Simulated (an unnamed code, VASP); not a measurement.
# Cross-check of Si2HCl (H-SiSi-Cl chair bilayer, AB) between VASP and the unnamed code

Aim: how closely do two programs agree when they are given the same cell, functional and k mesh? Of the first pair: The structure shown is the start of the unnamed-code relaxation below; VASP solves that cell, so the two are compared at the walk's first step.

Program: the unnamed code. Level of theory: plane waves, with VASP 6.6.1 beside it; PBE with D3(BJ). Results are calculated unless marked as measured.

## (1) The starting structure

The cell holds 8 atoms: 2 Cl, 4 Si and 2 H. Its edges and angles: a = 3.663 Å, b = 3.663 Å, c = 46.360 Å, α = 90.0°, β = 90.0°, γ = 120.0°. Vacuum lies along c. The height across the vacuum is the one that the program set for its solve, not the one typed.

## (2) the unnamed code: relaxation, PBE with D3(BJ)

The unnamed code runs on its default PAW (the set named soft_2) files.

The two programs are compared at the cell with which this relaxation starts, whose forces are those of its first step.

File input.yaml:

```yaml
crystal:
  lattice:
    - [3.663, 0.0, 0.0]
    - [-1.8315, 3.1722510541, 0.0]
    - [0.0, 0.0, 29.28]
  atoms:
    - { symbol: Cl, position: [0.6666666667, 0.3333333333, 0.3073770492] }
    - { symbol: Si, position: [0.6666666667, 0.3333333333, 0.3801229508] }
    - { symbol: Si, position: [0.3333333333, 0.6666666667, 0.4053961749] }
    - { symbol: H, position: [0.3333333333, 0.6666666667, 0.4538934426] }
    - { symbol: Cl, position: [0.0, 0.0, 0.5461065574] }
    - { symbol: Si, position: [0.0, 0.0, 0.618852459] }
    - { symbol: Si, position: [0.6666666667, 0.3333333333, 0.6441256831] }
    - { symbol: H, position: [0.6666666667, 0.3333333333, 0.6926229508] }
  periodic: [true, true, false]
kpoints:
  mp_grid: { grid: [12, 12, 1] }
hamiltonian:
  xc: pbe
  dispersion: d3bj
scf:
  occupations: { method: fermi_dirac, width: 0.05 }
  convergence: { dr2_threshold: 1.0e-09 }
relax:
  f_tol: 0.004
  max_steps: 90
  cell: {}
output:
  write_potential: true
  write_density: true
  volumetric_format: npy
```

The run is started by

```sh
$ dft run input.yaml --threads 2 --pin off --max-ram 3072MiB --backend cpu --events-out ev --progress --plain --runs-dir out
```

Numbers of over 12 decimals in the logs are rounded to 6 here.

The program printed:

```text
Warning: crystal.periodic: the lattice vector that does not repeat stood 0.000° off the slab's normal, 29.280 Å along it as the deck builds it. The run solves the slab on a vector along the normal, 46.360 Å long, with every atom where it was (on the deck's vector they left 18.00 Å outside them, and the widest stretch free of ions among them is 2.70 Å). A fractional position that the run reports is one of the run's ce [...]
Warning: relax.cell: scf.convergence.dr2_threshold = 1e-9 eV is looser than the 1.76663463189e-10 eV advised for a relaxation that steers and ends on the stress (1e-10 eV for each atom of the cell: 8, times the square of relax.cell.stress_2d_tol = 0.05 N/m over 21.3 Å (the atoms' height at the walk's start and 5 Å past either face), 2.350e-2 GPa, over a crystal's default 0.05). What an SCF threshold leaves in a stress goes as its square root, and in the free energy as the threshold itself, and one threshold admits the most on a small cell: [figures from the program's tests cut] Set scf.convergence.dr2_threshold to 1.76663463189e-10 eV or tighter. [rest of the remark cut]
crystal.periodic: the lattice vector that does not repeat stood 0.000° off the slab's normal, 29.280 Å along it as the deck builds it. The run solves the slab on a vector along the normal, 46.360 Å long, with every atom where it was (on the deck's vector they left 18.00 Å outside them, and the widest stretch free of ions among them is 2.70 Å). A fractional position that the run reports is one of the run's cell, which [...]
Engine: dft, aarch64-unknown-linux-gnu
Pseudopotentials: kind: paw
Pseudopotential: Cl, paw, valence charge 7, recommended cutoff 420 eV (normal), Cl.paw
Pseudopotential: Si, paw, valence charge 4, recommended cutoff 420 eV (normal), Si.paw
[...]
SCF iter   1: F=—  HF=-4737.691343 eV  |F-HF|=—  |Δ(HF+E_count)|=         —  Δρ=6.04e-6  dr2=3.68e-8  ethr=9.91e-7  ⟨swp⟩=5.1  Hψ=5804  notcnv=0
eigensolver tolerance schedule: the retry pair's looser diagonalisation over-reported the residual by 8610.34 of it (diagonalisation noise at an unbounded share of the residual, at the tolerance the schedule requests for it); recorded, not acted on — ethr = c·dr2/N_el stays at c = 1.0e-1
preconditioner: auto → Resta (q_TF=auto, 1.672 Å⁻¹)  ε∞=1.9  [insulator: Δε(μ)=0.674 eV  Ē_g=8.301 eV  σ=0.050 eV  W_gap=1.00  n_scr=24 (ndim 8)  ℏωp=8.0 eV  f_vac=0.706  D(μ)=0.00/eV (n_scr^D=0)  ε∞_Penn≈1.9  vacuum switching on, ρ_ref=5.0e-3 e/Å³]
SCF iter   2: F=—  HF=-4737.691473 eV  |F-HF|=—  |Δ(HF+E_count)|=   1.31e-4  Δρ=3.22e-6  dr2=3.37e-8  ethr=1.15e-10  ⟨swp⟩=5.4  Hψ=1604  notcnv=0
SCF iter   3: F=—  HF=-4737.691480 eV  |F-HF|=—  |Δ(HF+E_count)|=   7.05e-6  Δρ=2.59e-6  dr2=7.23e-9  ethr=1.05e-10  ⟨swp⟩=1.6  Hψ=524  notcnv=0
SCF iter   4: F=—  HF=-4737.691506 eV  |F-HF|=—  |Δ(HF+E_count)|=   2.56e-5  Δρ=9.56e-7  dr2=1.32e-9  ethr=2.26e-11  ⟨swp⟩=2.5  Hψ=801  notcnv=0
iter 5 met the thresholds in force, and the SCF goes on: an eigenvalue changes by 17.77 meV, over its tolerance of 1.08 meV (output.eigenvalues, Limitations)
SCF iter   5: F=-4737.691515 eV  HF=-4737.691514 eV  |F-HF|=9.99e-7  |Δ(HF+E_count)|=   7.61e-6  Δρ=2.04e-7  dr2=2.31e-10  ethr=3.13e-12  ⟨swp⟩=18.7  Hψ=4363  notcnv=0
iter 6 met the thresholds in force, and the SCF goes on: an eigenvalue changes by 3.17 meV, over its tolerance of 1.01 meV (output.eigenvalues, Limitations)
SCF iter   6: F=-4737.691515 eV  HF=-4737.691514 eV  |F-HF|=1.01e-7  |Δ(HF+E_count)|=   8.98e-7  Δρ=4.33e-8  dr2=1.01e-11  ethr=1.00e-12  ⟨swp⟩=10.1  Hψ=2950  notcnv=0
Mixer restart at iter 6: flushing history
SCF iter   7: F=-4737.691515 eV  HF=-4737.691515 eV  |F-HF|=1.37e-10  |Δ(HF+E_count)|=   1.01e-7  Δρ=5.07e-8  dr2=1.28e-10  ethr=1.00e-12  ⟨swp⟩=8.6  Hψ=2836  notcnv=0
SCF 9 converged in 7 iterations: F = -4737.691515 eV  dr2 = 1.28e-10
relax step   9: F+E_penalty+E_count = -4737.69151456 eV  Δ(F+E_penalty+E_count) = -4.147e-5 eV  max|allowed force component| = 1.901e-3 eV/Å  Δτ_max = 0.0000 Å  P = +0.008 N/m  Ω = 603.516 Å³  fix = [c, alpha, beta]  reactions: c +0.000 N/m  stress off target by 8.07e-3 N/m on what of the cell is left free  SCF on the basis re-selected at this cell (its energy is not comparable with the rows above)  (7 SCF iters)
basis re-selected at this cell: Δ(F+E_penalty+E_count) = -4.147e-5 eV, ΔP = +0.000 N/m vs the last step (what re-selecting the basis moved, of the pressure what is left beyond the Pulay correction that the steps carried, after the strain that the cell walked since its last selection, with what the two solves' SCF thresholds leave and, on support functions, any second-order correction that the steps lacked; it is no m [...]
WARN: The output density's exchange-correlation potential varies sharply where the density is thin. Do not read a vacuum level from v_tot or v_xc, or from such a field of the output density. On a cell that repeats whose density bears no net charge and no dipole along the vacuum's axis use v_es (v_loc + v_h of the components); under efield.dipole_correction with no amplitude use v_es + v_field, which holds any externa [...]
SCF converged after 7 iterations
an eigenvalue changed by more than its tolerance at an iteration that met the thresholds in force, so the SCF went on 2 times, its first undamped step at iteration 6: the last check found none over its tolerance
Free energy (F): -4737.691515 eV
Harris-Foulkes:  -4737.691515 eV  (|F-HF|=1.37e-10)
Internal energy: -4737.691464 eV  (E = F + TS)
E sigma→0 (E₀):  -4737.691489 eV
Entropy (-TS):   -0.000051 eV (-0.006 meV/atom)
Fermi energy:    -4.532775 eV
--- Per-component energies (eV) ---
  E_band       = -353.119407
  E_kinetic    = 510.472541
  E_local      = -54118.624846  (includes V_loc(G=0)·N_el)
  E_nonlocal   = 163.569256
  E_hartree    = 26774.352675
  E_xc         = -451.737837
  E_vxc        = -452.367594  (∫ρ·V_xc dr)
  E_paw        = -3370.726265  (= ΣΔE_a)
  E_vpaw       = -4.873219  (= ΣTr[D̂ρ^β])
  E_aug_tail   = -0.002243  (compensation charges beyond the density's cutoff)
  E_ewald      = 25756.204554
  E_disp       = -1.199298  (pairwise vdW)
  E_smearing   = -0.000051  (= −TS)
  E_closure    = 0.000000  (closes the sum)
  Σ components = -4737.691515   (vs F -4737.691515, Δ=0.00e0)
--- Forces (eV/Å), atoms counted from 1 ---
  atom   1  Cl     0.00000000    -0.00000000     0.00000044
  atom   2  Si     0.00000000     0.00000000    -0.00013819
  atom   3  Si     0.00000000    -0.00000000     0.00182616
  atom   4  H     -0.00000000    -0.00000000    -0.00178966
  atom   5  Cl     0.00000000    -0.00000000     0.00042842
  atom   6  Si     0.00000000     0.00000000    -0.00050580
  atom   7  Si     0.00000000    -0.00000000     0.00190137
  atom   8  H     -0.00000000    -0.00000000    -0.00172266
  max |Σ_I F_I| component: 7.75e-8 eV/Å
--- 2D stress c σ (N/m, compression-positive) ---
        0.008066      -0.000000      -0.000000
       -0.000000       0.008066      -0.000000
       -0.000000      -0.000000       0.000000
  P = ½ c Tr σ = 0.0081 N/m
--- Band table (eV; the first three rows and the last of 19) ---
  k-point 0: bands = ["-21.5327", "-20.3008", "-16.3908", "-15.1894", "-12.0206", "-10.7536", "-9.4645", "-8.4218", "-8.4218", "-8.1427", "-7.1913", "-7.1913", "-6.0553", "-6.0553", "-4.8491", "-4.8491", "-4.1752", "-2.9831", "-2.3382", "-2.3382", "-2.2908", "-1.1378", "-1.1378", "-1.1171"]
  k-point 1: bands = ["-21.5181", "-20.2863", "-16.3193", "-15.1181", "-12.0050", "-10.7428", "-9.4751", "-8.5750", "-8.4592", "-8.1601", "-7.3438", "-7.2289", "-6.5902", "-6.1826", "-5.3828", "-4.9759", "-3.8023", "-2.6105", "-2.4462", "-2.0564", "-2.0469", "-1.2199", "-0.9887", "-0.8558"]
  k-point 2: bands = ["-21.4779", "-20.2463", "-16.1068", "-14.9062", "-11.9781", "-10.7302", "-9.5325", "-8.9908", "-8.5607", "-8.2528", "-7.7666", "-7.4156", "-7.3312", "-6.4651", "-6.2106", "-5.2569", "-3.5640", "-2.5376", "-2.3672", "-1.4571", "-1.3357", "-1.2576", "-0.6540", "-0.3650"]
  k-point 18: bands = ["-21.2784", "-20.0483", "-13.7898", "-13.4866", "-12.6027", "-12.2730", "-10.2576", "-9.9960", "-9.9181", "-9.0303", "-8.8160", "-8.7628", "-8.3114", "-8.2723", "-7.1788", "-7.0242", "-2.5571", "-1.6940", "-1.3825", "-0.8463", "-0.4093", "0.3112", "0.5071", "0.7084"]
  the weakly bound empty levels are not read free of the cell's end (no_gap_told)
--- Relaxed structure (7 steps of the walk, 7 accepted, 2 SCFs on fresh bases) ---
  F+E_penalty+E_count = -4737.69151456 eV   max|allowed force component| = 1.901e-3 eV/Å   (the final SCF, on the basis selected at the relaxed cell)
  cell:  # Å, volume = 603.5159 Å³
    - [3.877103, 0.0, 0]
    - [-1.938551, 3.357670, 0]
    - [0, 0, 46.360000]
  atoms:
    - { symbol: Cl, position: [0.666667, 0.333333, 0.200531] }
    - { symbol: Si, position: [0.666667, 0.333333, 0.245207] }
    - { symbol: Si, position: [0.333333, 0.666667, 0.260945] }
    - { symbol: H, position: [0.333333, 0.666667, 0.293333] }
    - { symbol: Cl, position: [-1.156482317371724e-17, 2.775557561562892e-17, 0.339739] }
    - { symbol: Si, position: [-1.1564823173717243e-17, 2.775557561562892e-17, 0.384408] }
    - { symbol: Si, position: [0.666667, 0.333333, 0.400169] }
    - { symbol: H, position: [0.666667, 0.333333, 0.432614] }
```

Wall time 5.4 min (2 threads of Arm Neoverse N1, shared host).

Reading the cycles: dr2 is the Hartree energy of the density residual (eV), the measure of convergence; HF is the Harris–Foulkes estimate of the energy, which meets the free energy F at convergence.

## (3) VASP: single point, PBE with D3(BJ), start cell, pair 1

The same cell, functional, mesh and smearing now go to VASP, with its own data sets.

Lines of VASP's logs that name or quote its potential files are left out.

File INCAR:

```
SYSTEM = Si2HCl
PREC = Accurate
ENCUT = 400
EDIFF = 1E-06
NELM = 120
ISMEAR = -1
SIGMA = 0.05
LREAL = .FALSE.
ALGO = Normal
GGA = PE
IVDW = 12
NBANDS = 24
LORBIT = 11
LWAVE = .FALSE.
LCHARG = .FALSE.
ISIF = 2
LDIPOL = .TRUE.
IDIPOL = 3
DIPOL = 0.5 0.5 0.32
LVHAR = .TRUE.
LASPH = .TRUE.
GGA_COMPAT = .FALSE.
EFERMI = MIDGAP
NELMDL = -8
KPAR = 2
```

File POSCAR:

```
Si2HCl
1.0
    3.6630000000      0.0000000000      0.0000000000
   -1.8315000000      3.1722510000      0.0000000000
    0.0000000000      0.0000000000     46.3600000000
Cl Si H
2 4 2
Direct
    0.6666666667      0.3333333333      0.1941328732
    0.0000000000      1.0000000000      0.3449094047
    0.6666666667      0.3333333333      0.2400776531
    0.3333333334      0.6666666666      0.2560396894
    0.0000000000      1.0000000000      0.3908541846
    0.6666666667      0.3333333333      0.4068162209
    0.3333333334      0.6666666666      0.2866695427
    0.6666666667      0.3333333333      0.4374460742
```

File KPOINTS:

```
Automatic mesh
0
Gamma
12 12 1
0 0 0
```

The projector-augmented-wave data sets are Cl, Si and H (PBE family, release 64).

The run is started by

```sh
$ mpirun -np 2 vasp_std
```

The program printed:

```text
[banner, memory and clock lines left out]
running    2 mpi-ranks, on    1 nodes
 distrk:  each k-point on    1 cores,    2 groups
 distr:  one band on    1 cores,    1 groups

 POSCAR found type information on POSCAR ClSiH
 POSCAR found :  3 types and       8 ions
 LDA part: xc-table for (Slater+PW92), standard interpolation
 POSCAR, INCAR and KPOINTS ok, starting setup
 FFT: planning ... GRIDC
 FFT: planning ... GRID_SOFT
 FFT: planning ... GRID
 WAVECAR not read
 entering main loop
       N       E                     dE             d eps       ncg     rms          rms(c)
DAV:   1     0.220895120643E+03    0.22090E+03   -0.85778E+03   920   0.751E+02
DAV:   2     0.174942658794E+01   -0.21915E+03   -0.20958E+03  1424   0.171E+02
DAV:   3    -0.340635037165E+02   -0.35813E+02   -0.35154E+02  1200   0.732E+01
DAV:   4    -0.352422704014E+02   -0.11788E+01   -0.11755E+01  1152   0.172E+01
DAV:   5    -0.352771875075E+02   -0.34917E-01   -0.34898E-01  1248   0.309E+00
DAV:   6    -0.352784807978E+02   -0.12933E-02   -0.12932E-02  1336   0.584E-01
DAV:   7    -0.352784988331E+02   -0.18035E-04   -0.18035E-04  1272   0.554E-02
DAV:   8    -0.352784996408E+02   -0.80768E-06   -0.80757E-06  1144   0.101E-02    0.125E+01
DAV:   9    -0.342947695173E+02    0.98373E+00   -0.60321E-01  1040   0.403E+00    0.751E+00
DAV:  10    -0.338738794446E+02    0.42089E+00   -0.12701E+00  1160   0.554E+00    0.108E+00
DAV:  11    -0.338643243814E+02    0.95551E-02   -0.12644E-01  1192   0.227E+00    0.860E-01
DAV:  12    -0.338657021031E+02   -0.13777E-02   -0.16550E-02  1176   0.626E-01    0.487E-01
DAV:  13    -0.338633276938E+02    0.23744E-02   -0.38599E-03  1216   0.472E-01    0.110E-01
DAV:  14    -0.338626927820E+02    0.63491E-03   -0.17965E-03  1184   0.257E-01    0.109E-01
[...]
DAV:  23    -0.338635592121E+02   -0.23782E-04   -0.10099E-06   944   0.411E-03    0.196E-03
DAV:  24    -0.338635941533E+02   -0.34941E-04   -0.56174E-07   808   0.296E-03    0.111E-03
DAV:  25    -0.338636144192E+02   -0.20266E-04   -0.42220E-07   808   0.214E-03    0.999E-04
DAV:  26    -0.338636279627E+02   -0.13544E-04   -0.29916E-07   840   0.167E-03    0.456E-04
DAV:  27    -0.338636338930E+02   -0.59303E-05   -0.10051E-07   808   0.103E-03    0.296E-04
DAV:  28    -0.338636380280E+02   -0.41350E-05   -0.86350E-08   784   0.864E-04    0.189E-04
DAV:  29    -0.338636391220E+02   -0.10941E-05   -0.17854E-08   864   0.463E-04    0.115E-04
DAV:  30    -0.338636394316E+02   -0.30954E-06   -0.40274E-09   856   0.225E-04
   1 F= -.35170308E+02 E0= -.35169756E+02  d E =-.110369E-02
```

[end of part 1 of 2]

[Lines on the potential files, build, host, timing and source positions are cut from VASP's logs without a mark.]

[Logs are printed without paths, hosts, clocks, repeated set-up lines and the standing remarks that a program may print on its own settings, such as how far it seeks lower states.]

[Hosts, paths, dates, database ids (printed as entryN), source tags and the programs' standing remarks are cut or masked in the printed files.]

[VASP runs that did not converge can be left out without a line of their own.]
